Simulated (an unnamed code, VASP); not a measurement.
# Cross-check of ZrSe2 (1T-ZrSe2 monolayer) between VASP and the unnamed code

Aim: how closely do two programs agree when they are given the same cell, functional and k mesh? The structure shown is the start of the unnamed-code relaxation below; VASP solves that cell, so the two are compared at the walk's first step.

Calculated with the unnamed code; plane waves, with VASP 6.6.1 beside it; PBEsol with D3(BJ).

## Step 1: Set-up

The cell holds 3 atoms: 2 Se and 1 Zr. Its edges and angles: a = 3.800 Å, b = 3.800 Å, c = 30.727 Å, α = 90.0°, β = 90.0°, γ = 120.0°. Vacuum lies along c. The height across the vacuum is the one that the program set for its solve, not the one typed.

## Step 2: unnamed code: relaxation, PBEsol with D3(BJ)

The unnamed code runs on its default PAW (the set named soft_2) files.

The two programs are compared at the cell with which this relaxation starts, whose forces are those of its first step.

File input.yaml:

```yaml
crystal:
  lattice:
    - [3.8, 0.0, 0.0]
    - [-1.9, 3.2908965344, 0.0]
    - [0.0, 0.0, 21.4633461662]
  atoms:
    - { symbol: Se, position: [0.6666666667, 0.3333333333, 0.4193195194] }
    - { symbol: Zr, position: [0.0, 0.0, 0.5] }
    - { symbol: Se, position: [0.3333333333, 0.6666666667, 0.5806804806] }
  periodic: [true, true, false]
kpoints:
  mp_grid: { grid: [12, 12, 1] }
hamiltonian:
  xc: pbesol
  dispersion: d3bj
scf:
  occupations: { method: fermi_dirac, width: 0.05 }
  convergence: { dr2_threshold: 1.0e-09 }
relax:
  f_tol: 0.004
  max_steps: 90
  cell: {}
output:
  write_potential: true
  write_density: true
  volumetric_format: npy
```

Launch:

```bash
dft run input.yaml --threads 2 --pin off --max-ram 3072MiB --backend cpu --events-out ev --progress --plain --runs-dir out
```

Numbers of over 12 decimals in the logs are rounded to 6 here.

Log:

```text
Warning: crystal.periodic: the lattice vector that does not repeat stood 0.000° off the slab's normal, 21.463 Å along it as the deck builds it. The run solves the slab on a vector along the normal, 30.727 Å long, with every atom where it was (on the deck's vector they left 18.00 Å outside them, and the widest stretch free of ions among them is 1.73 Å). A fractional position that the run reports is one of the run's ce [...]
Warning: relax.cell: scf.convergence.dr2_threshold = 1e-9 eV is looser than the 1.65506566743e-10 eV advised for a relaxation that steers and ends on the stress (1e-10 eV for each atom of the cell: 3, times the square of relax.cell.stress_2d_tol = 0.05 N/m over 13.5 Å (the atoms' height at the walk's start and 5 Å past either face), 3.714e-2 GPa, over a crystal's default 0.05). What an SCF threshold leaves in a stress goes as its square root, and in the free energy as the threshold itself, and one threshold admits the most on a small cell: [figures from the program's tests cut] Set scf.convergence.dr2_threshold to 1.65506566743e-10 eV or tighter. [rest of the remark cut]
crystal.periodic: the lattice vector that does not repeat stood 0.000° off the slab's normal, 21.463 Å along it as the deck builds it. The run solves the slab on a vector along the normal, 30.727 Å long, with every atom where it was (on the deck's vector they left 18.00 Å outside them, and the widest stretch free of ions among them is 1.73 Å). A fractional position that the run reports is one of the run's cell, which [...]
Engine: dft, aarch64-unknown-linux-gnu
Pseudopotentials: kind: paw
Pseudopotential: Se, paw, valence charge 16, recommended cutoff 420 eV (normal), Se.paw
Pseudopotential: Zr, paw, valence charge 12, recommended cutoff 420 eV (normal), Zr.paw
Functional definition: PBEsol
  exchange = pbesol_x
  correlation = pbesol_c
Crystal: 3 atoms, lattice volume = 384.250 Å³
Basis set: ecut = 420 eV, 7519 PW (Γ), exchange–correlation on 54×54×432 points (8 copies of the dense FFT grid, shifted against one another)
Bands: 27, of which v1, the nominal top of the filled ones, is band 22 counted from 1 (21 counted from 0)
Symmetry: 12 space group operations
Space group: P-3m1 (ITA 164), of the structure as read, at distance tolerance 7.3e-5 Å
k-points: 19 of 144
Non-local potential: Se, projectors of the file, l = 0: 2, l = 1: 2, l = 2: 3, l = 3: 1
Non-local potential: Zr, projectors of the file, l = 0: 3, l = 1: 2, l = 2: 2, l = 3: 2
[...]
Crystal: 3 atoms, lattice volume = 363.569 Å³
Basis set: ecut = 420 eV, 7123 PW (Γ), exchange–correlation on 54×54×432 points (8 copies of the dense FFT grid, shifted against one another)
iter 1 solved again at ethr=3.17e-6 eV; its pass at ethr=3.10e-3 eV (dr2=1.40e-3 eV) is discarded
SCF iter   1: F=—  HF=-14981.714616 eV  |F-HF|=—  |Δ(HF+E_count)|=         —  Δρ=3.50e-4  dr2=1.47e-3  ethr=3.17e-6  ⟨swp⟩=3.1  Hψ=3415  notcnv=0
preconditioner: auto → LDOS  [insulator: Δε(μ)=0.188 eV  Ē_g=8.006 eV  σ=0.050 eV  W_gap=0.71  n_scr=18 (ndim 8)  ℏωp=7.8 eV  f_vac=0.776  D(μ)=0.20/eV (n_scr^D=2)  ε∞_Penn≈1.9  β→1.0]
SCF iter   2: F=—  HF=-14981.715887 eV  |F-HF|=—  |Δ(HF+E_count)|=   1.27e-3  Δρ=6.91e-4  dr2=8.95e-3  ethr=3.17e-6  ⟨swp⟩=3.7  Hψ=1259  notcnv=0  recentre
SCF iter   3: F=—  HF=-14981.714378 eV  |F-HF|=—  |Δ(HF+E_count)|=   1.51e-3  Δρ=1.51e-4  dr2=2.45e-4  ethr=3.17e-6  ⟨swp⟩=4.0  Hψ=1222  notcnv=0
SCF iter   4: F=—  HF=-14981.714339 eV  |F-HF|=—  |Δ(HF+E_count)|=   3.97e-5  Δρ=1.84e-5  dr2=1.50e-6  ethr=5.56e-7  ⟨swp⟩=3.0  Hψ=764  notcnv=0
SCF iter   5: F=—  HF=-14981.714426 eV  |F-HF|=—  |Δ(HF+E_count)|=   8.76e-5  Δρ=4.43e-6  dr2=1.91e-7  ethr=3.40e-9  ⟨swp⟩=4.0  Hψ=1214  notcnv=0
SCF iter   6: F=—  HF=-14981.714426 eV  |F-HF|=—  |Δ(HF+E_count)|=   3.19e-9  Δρ=1.15e-6  dr2=8.82e-9  ethr=4.34e-10  ⟨swp⟩=3.3  Hψ=922  notcnv=0
SCF iter   7: F=-14981.714426 eV  HF=-14981.714426 eV  |F-HF|=2.19e-9  |Δ(HF+E_count)|=   9.96e-9  Δρ=2.86e-7  dr2=3.18e-10  ethr=2.27e-12  ⟨swp⟩=12.2  Hψ=3860  notcnv=0
SCF 4 converged in 7 iterations: F = -14981.714426 eV  dr2 = 3.18e-10
relax step   4: F+E_penalty+E_count = -14981.71442635 eV  Δ(F+E_penalty+E_count) = -2.215e-3 eV  max|allowed force component| = 6.100e-3 eV/Å  Δτ_max = 0.0115 Å  P = +0.049 N/m  Ω = 363.569 Å³  energy of the carried Pulay correction = +4.241e-4 eV  fix = [c, alpha, beta]  reactions: c +0.000 N/m  (7 SCF iters, accepted)
[...]
relax step   5: F+E_penalty+E_count = -14981.71443407 eV  Δ(F+E_penalty+E_count) = -7.723e-6 eV  max|allowed force component| = 6.119e-4 eV/Å  Δτ_max = 0.0001 Å  P = -0.002 N/m  Ω = 363.884 Å³  energy of the carried Pulay correction = +4.175e-4 eV  fix = [c, alpha, beta]  reactions: c -0.000 N/m  (5 SCF iters, accepted)
[...]
relax step   6: F+E_penalty+E_count = -14981.71398566 eV  Δ(F+E_penalty+E_count) = +4.484e-4 eV  max|allowed force component| = 4.136e-4 eV/Å  Δτ_max = 0.0000 Å  P = -0.001 N/m  Ω = 363.884 Å³  fix = [c, alpha, beta]  reactions: c -0.000 N/m  stress off target by 1.43e-3 N/m on what of the cell is left free  SCF on the basis re-selected at this cell (its energy is not comparable with the rows above)  (5 SCF iters)
basis re-selected at this cell: Δ(F+E_penalty+E_count) = +4.484e-4 eV, ΔP = +0.000 N/m vs the last step (what re-selecting the basis moved, of the pressure what is left beyond the Pulay correction that the steps carried, after the strain that the cell walked since its last selection, with what the two solves' SCF thresholds leave and, on support functions, any second-order correction that the steps lacked; it is no measure of the basis error at this ecutwfc). The dense FFT grid was sized anew with the basis: this SCF ran on 25×25×216 points, the steps before it on 27×27×216, so part of this shift can come from that change (see relax.cell in the input reference). [rest of the remark cut]
SCF converged after 5 iterations
Free energy (F): -14981.713986 eV
Harris-Foulkes:  -14981.713986 eV  (|F-HF|=2.11e-10)
Internal energy: -14981.712205 eV  (E = F + TS)
E sigma→0 (E₀):  -14981.713096 eV
Entropy (-TS):   -0.001780 eV (-0.593 meV/atom)
Fermi energy:    -5.353244 eV
--- Per-component energies (eV) ---
  E_band       = -1522.864543
  E_kinetic    = 571.820507
  E_local      = -94604.524591  (includes V_loc(G=0)·N_el)
  E_nonlocal   = -1106.326772
  E_hartree    = 46823.986813
  E_xc         = -368.425570
  E_vxc        = -388.109093  (∫ρ·V_xc dr)
  E_paw        = -6634.395646  (= ΣΔE_a)
  E_vpaw       = 356.303254  (= ΣTr[D̂ρ^β])
  E_aug_tail   = -0.001163  (compensation charges beyond the density's cutoff)
  E_ewald      = 40334.678391
  E_disp       = -0.706796  (pairwise vdW)
  E_core_change = 2.182621  (= ΣΔE_core)
  E_smearing   = -0.001780  (= −TS)
  E_closure    = -0.000000  (closes the sum)
  Σ components = -14981.713986   (vs F -14981.713986, Δ=0.00e0)
--- Forces (eV/Å), atoms counted from 1 ---
  atom   1  Se     0.00000000     0.00000000     0.00041356
  atom   2  Zr     0.00000000     0.00000000     0.00000000
  atom   3  Se     0.00000000    -0.00000000    -0.00041356
  max |Σ_I F_I| component: 0.00e0 eV/Å
--- 2D stress c σ (N/m, compression-positive) ---
       -0.001435       0.000000       0.000000
        0.000000      -0.001435       0.000000
        0.000000       0.000000       0.000000
  P = ½ c Tr σ = -0.0014 N/m
--- Band table (eV; the first three rows and the last of 19) ---
  k-point 0: bands = [... 18 lower, -8.0199, -6.8446, -5.4263, -5.4263, -4.3910, -4.3910, -3.9250, -0.9265, ... 1 higher]
  k-point 1: bands = [... 18 lower, -7.9836, -6.6127, -6.0797, -5.7213, -4.3262, -4.0726, -3.7336, -1.3705, ... 1 higher]
  k-point 2: bands = [... 18 lower, -7.9030, -7.1918, -6.3530, -6.1629, -4.4932, -3.5751, -3.3716, -1.8264, ... 1 higher]
  k-point 18: bands = [... 18 lower, -9.1307, -7.7798, -7.7798, -7.6471, -3.5110, -3.0480, -3.0480, -0.9137, ... 1 higher]
  the weakly bound empty levels are not read free of the cell's end (no_gap_told)
--- Relaxed structure (5 steps of the walk, 5 accepted, 1 SCFs on fresh bases) ---
  F+E_penalty+E_count = -14981.71398566 eV   max|allowed force component| = 4.136e-4 eV/Å   (the final SCF, on the basis selected at the relaxed cell)
  cell:  # Å, volume = 363.8838 Å³
    - [3.697925, 0.0, 0.0]
    - [-1.848963, 3.202497, 0.0]
    - [0.0, 0.0, 30.726692]
  atoms:
    - { symbol: Se, position: [0.666667, 0.333333, 0.297400] }
    - { symbol: Zr, position: [0, 0, 0.349262] }
    - { symbol: Se, position: [0.333333, 0.666667, 0.401124] }
```

Wall time 81 s (2 threads of Arm Neoverse N1, shared host).

## Step 3: VASP: single point, PBEsol with D3(BJ), start cell

The same cell, functional, mesh and smearing now go to VASP, with its own data sets.

Lines of VASP's logs that name or quote its potential files are left out.

File INCAR:

```
SYSTEM = ZrSe2
PREC = Accurate
ENCUT = 400
EDIFF = 1E-06
NELM = 120
ISMEAR = -1
SIGMA = 0.05
LREAL = .FALSE.
ALGO = Normal
GGA = PS
IVDW = 12
NBANDS = 18
LASPH = .TRUE.
LORBIT = 11
LWAVE = .FALSE.
LCHARG = .FALSE.
ISIF = 2
LDIPOL = .TRUE.
IDIPOL = 3
DIPOL = 0.5 0.5 0.349
LVHAR = .TRUE.
GGA_COMPAT = .FALSE.
EFERMI = MIDGAP
NELMDL = -8
```

File POSCAR:

```
ZrSe2
1.0
    3.8000000000      0.0000000000      0.0000000000
   -1.9000000000      3.2908970000      0.0000000000
    0.0000000000      0.0000000000     30.7266920000
Se Zr
2 1
Direct
    0.6666666667      0.3333333333      0.2929049440
    0.3333333333      0.6666666667      0.4056195180
    0.0000000000      0.0000000000      0.3492622310
```

File KPOINTS:

```
Automatic mesh
0
Gamma
12 12 1
0 0 0
```

Potentials, in the order of the species: Se and Zr_sv (PBE family, release 64).

Launch:

```bash
mpirun -np 1 vasp_std
```

Log:

```text
[banner, memory and clock lines left out]
running    1 mpi-ranks, on    1 nodes
 distrk:  each k-point on    1 cores,    1 groups
 distr:  one band on    1 cores,    1 groups

 POSCAR found type information on POSCAR SeZr
 POSCAR found :  2 types and       3 ions
|                                                                             |
|               ----> ADVICE to this user running VASP <----                  |
|                                                                             |
|     You enforced a specific xc type in the INCAR file but a different       |
|     [... a line on the potential file left out ...]
|     I HOPE YOU KNOW WHAT YOU ARE DOING!                                     |
|                                                                             |

 LDA part: xc-table for (Slater+PW92), standard interpolation
 POSCAR, INCAR and KPOINTS ok, starting setup
 FFT: planning ... GRIDC
 FFT: planning ... GRID_SOFT
 FFT: planning ... GRID
 WAVECAR not read
 entering main loop
       N       E                     dE             d eps       ncg     rms          rms(c)
DAV:   1     0.143450688765E+03    0.14345E+03   -0.88981E+03   884   0.783E+02
DAV:   2    -0.357256092133E+01   -0.14702E+03   -0.14343E+03   926   0.191E+02
DAV:   3    -0.216569378995E+02   -0.18084E+02   -0.18045E+02  1266   0.611E+01
DAV:   4    -0.223426602221E+02   -0.68572E+00   -0.68470E+00  1016   0.935E+00
DAV:   5    -0.223588560643E+02   -0.16196E-01   -0.16183E-01  1096   0.149E+00
DAV:   6    -0.223591552729E+02   -0.29921E-03   -0.29912E-03  1024   0.189E-01
DAV:   7    -0.223591624378E+02   -0.71649E-05   -0.71646E-05  1040   0.269E-02
DAV:   8    -0.223591626548E+02   -0.21700E-06   -0.21716E-06   872   0.399E-03    0.111E+01
DAV:   9    -0.205777577188E+02    0.17814E+01   -0.73333E+00   788   0.134E+01    0.450E+00
DAV:  10    -0.204671670703E+02    0.11059E+00   -0.80476E-01   798   0.437E+00    0.208E+00
DAV:  11    -0.204443102964E+02    0.22857E-01   -0.18821E-01   880   0.236E+00    0.577E-01
DAV:  12    -0.204410089960E+02    0.33013E-02   -0.24139E-02   880   0.982E-01    0.241E-01
DAV:  13    -0.204399723827E+02    0.10366E-02   -0.40654E-03   984   0.378E-01    0.951E-02
DAV:  14    -0.204397365944E+02    0.23579E-03   -0.92698E-04   876   0.140E-01    0.359E-02
[...]
DAV:  19    -0.204401191611E+02   -0.15099E-03   -0.73048E-06   900   0.126E-02    0.397E-03
DAV:  20    -0.204401381106E+02   -0.18949E-04   -0.12258E-06   816   0.470E-03    0.290E-03
DAV:  21    -0.204401620801E+02   -0.23969E-04   -0.13307E-06   770   0.340E-03    0.130E-03
DAV:  22    -0.204401716600E+02   -0.95799E-05   -0.24063E-07   672   0.145E-03    0.779E-04
DAV:  23    -0.204401793231E+02   -0.76631E-05   -0.30835E-07   684   0.159E-03    0.457E-04
DAV:  24    -0.204401831348E+02   -0.38117E-05   -0.13289E-07   664   0.116E-03    0.278E-04
DAV:  25    -0.204401841525E+02   -0.10177E-05   -0.13978E-08   584   0.418E-04    0.201E-04
DAV:  26    -0.204401847794E+02   -0.62689E-06   -0.66384E-09   548   0.285E-04
   1 F= -.21095843E+02 E0= -.21094272E+02  d E =-.314264E-02
```

Parts of OUTCAR (step 3):

```text
ion  position               nearest neighbor table
   1  0.667  0.333  0.293-   3 2.80   3 2.80   3 2.80
   2  0.333  0.667  0.406-   3 2.80   3 2.80   3 2.80
   3  0.000  0.000  0.349-   1 2.80   2 2.80   1 2.80   2 2.80   1 2.80   2 2.80

  LATTYP: Found a hexagonal cell.
 ALAT       =     3.8000000000
 C/A-ratio  =     8.0859715789

 Subroutine GETGRP returns: Found 12 space group operations
 (whereof  6 operations were pure point group operations)

The static configuration has the point symmetry C_3v.
 The point group associated with its full space group is D_3d.

 Found     19 irreducible k-points:

   k-points           NKPTS =     19   k-points in BZ     NKDIM =     19   number of bands    NBANDS=     18

   dimension x,y,z NGX =    28 NGY =   28 NGZ =  200
   dimension x,y,z NGXF=    56 NGYF=   56 NGZF=  400

   ENCUT  =  400.0 eV  29.40 Ry    5.42 a.u.   6.20  6.20 50.11*2*pi/ulx,y,z

   NELECT =      24.0000    total number of electrons

 k-points in reciprocal lattice and weights: Automatic mesh
   0.00000000  0.00000000  0.00000000       0.007
   0.08333333 -0.00000000  0.00000000       0.042
   0.16666667  0.00000000  0.00000000       0.042
   0.25000000 -0.00000000  0.00000000       0.042
   0.33333333  0.00000000  0.00000000       0.042
   0.41666667  0.00000000  0.00000000       0.042
   0.50000000 -0.00000000  0.00000000       0.021
   0.08333333  0.08333333  0.00000000       0.042
   0.16666667  0.08333333  0.00000000       0.083
[...]
0.33333333  0.25000000  0.00000000       0.083
   0.33333333  0.33333333  0.00000000       0.014

 dipolmoment           0.000000      0.000000      0.000002 electrons x Angstroem

 average (electrostatic) potential at core
       1 -61.0263       2 -61.0263       3 -88.0432

 E-fermi :  -3.5102

 k-point     1 :       0.0000    0.0000    0.0000
  band No.  band energies     occupation
    ...
      8      -5.6028      2.00000
      9      -5.6028      2.00000
     10      -4.9310      2.00000
     11      -3.5248      1.14544
     12      -3.5248      1.14543
     13      -2.5150      0.00000
     14      -2.5150      0.00000
     15      -2.3828      0.00000
     16       0.2259      0.00000
     17       0.2259      0.00000
    ...

 k-point     2 :       0.0833   -0.0000    0.0000
  band No.  band energies     occupation
    ...
      8      -5.8833      2.00000
      9      -5.5781      2.00000
     10      -4.7176      2.00000
     11      -4.1048      1.99999
     12      -3.7575      1.98589
     13      -2.5294      0.00000
     14      -2.2748      0.00000
     15      -2.1589      0.00000
     16      -0.1029      0.00000
     17       0.2030      0.00000
    ...

 k-point     3 :       0.1667    0.0000    0.0000
  band No.  band energies     occupation
    ...
      8      -6.2998      2.00000
      9      -5.5292      2.00000
     10      -5.1043      2.00000
     11      -4.5399      2.00000
     12      -4.1285      1.99999
     13      -2.7124      0.00000
     14      -1.8832      0.00000
     15      -1.8237      0.00000
     16      -0.4288      0.00000
     17       0.1885      0.00000
    ...

 Edisp (eV)   -0.65566

  Total      -4.10905    -4.10905    -5.66934    -0.00000     0.00000     0.00000
  in kB     -17.13318   -17.13319   -23.63901    -0.00000     0.00000     0.00000
  external pressure =      -19.30 kB  Pullay stress =        0.00 kB

  energy-cutoff  :      400.00
  volume of cell :      384.25
      direct lattice vectors                 reciprocal lattice vectors
     3.800000000  0.000000000  0.000000000     0.263157895  0.151934260  0.000000000
    -1.900000000  3.290897000  0.000000000     0.000000000  0.303868520  0.000000000
     0.000000000  0.000000000 30.726692000     0.000000000  0.000000000  0.032544994

 POSITION                                       TOTAL-FORCE (eV/Angst)
 -----------------------------------------------------------------------------------
      1.90000      1.09697      9.00000         0.000000     -0.000000      1.624445
     -0.00000      2.19393     12.46335        -0.000000      0.000000     -1.624445
      0.00000      0.00000     10.73167        -0.000000     -0.000000      0.000000
 -----------------------------------------------------------------------------------
    total drift:                                0.000000      0.000000      0.000022

  FREE ENERGIE OF THE ION-ELECTRON SYSTEM (eV)
  ---------------------------------------------------
  free  energy   TOTEN  =       -21.0958430556 eV

  energy  without entropy=      -21.0927004182  energy(sigma->0) =      -21.09427174

 vacuum level on the upper side and lower side of the slab         1.968         1.968

 total charge
# of ion       s       p       d       tot
------------------------------------------
    1        1.468   2.324   0.022   3.814
    2        1.468   2.324   0.022   3.814
    3        2.160   5.988   1.378   9.526
--------------------------------------------------
tot          5.097  10.636   1.422  17.155

[... 3 further parts left out ...]
```

The gap is under twice the smearing width, so the edge states are partly filled and the run can't tell a small gap from a semimetal.

## Step 4: Differences

Known differences besides the potentials themselves: the unnamed code cuts the interaction across the vacuum, VASP repeats the sheet with a dipole correction (LDIPOL); the data sets hold 44 valence electrons in the unnamed code (on its default PAW (the set named soft_2) files) and 24 in VASP; the cutoff is 420 eV in the unnamed code and 400 eV in VASP; the unnamed code makes its cores anew for this functional, VASP keeps those of its PBE data sets. Total energies have different zeros and are not compared.

Forces (eV/Å; atoms numbered as in POSCAR):

```csv
atom,"unnamed code x, y, z","VASP x, y, z"
Se1,"0.000, 0.000, 1.644","0.000, 0.000, 1.624"
Se2,"0.000, 0.000, -1.644","0.000, 0.000, -1.624"
Zr3,"0.000, 0.000, 0.000","0.000, 0.000, 0.000"
```

The forces differ by 9.1 meV/Å r.m.s., which is 1.2 % of the r.m.s. force of 0.766 eV/Å (both taken over all components). Where the cell holds vacuum, a pressure given here is an average over it and none of the material.

## Step 5: What came out

```yaml
r_m_s_force_difference_single_point_pbesol_with_d3_bj_start_cell: 1.2 % of the r.m.s. force
```

In words: The r.m.s. force difference is 1.2 % of the r.m.s. force (single point, PBEsol with D3(BJ), start cell), within the 3 % picked in this series as the mark of a large difference. The data sets hold unlike numbers of valence electrons (44 in the unnamed code and 24 in VASP), so part of the differences may come from the potentials. How closely two codes agree says nothing of how well the functional describes the real material.

[Lines on the potential files, build, host, timing and source positions are cut from VASP's logs without a mark.]

[Logs are printed without paths, hosts, clocks, repeated set-up lines and the standing remarks that a program may print on its own settings, such as how far it seeks lower states.]

[Hosts, paths, dates, database ids (printed as entryN), source tags and the programs' standing remarks are cut or masked in the printed files.]

[VASP runs that did not converge can be left out without a line of their own.]
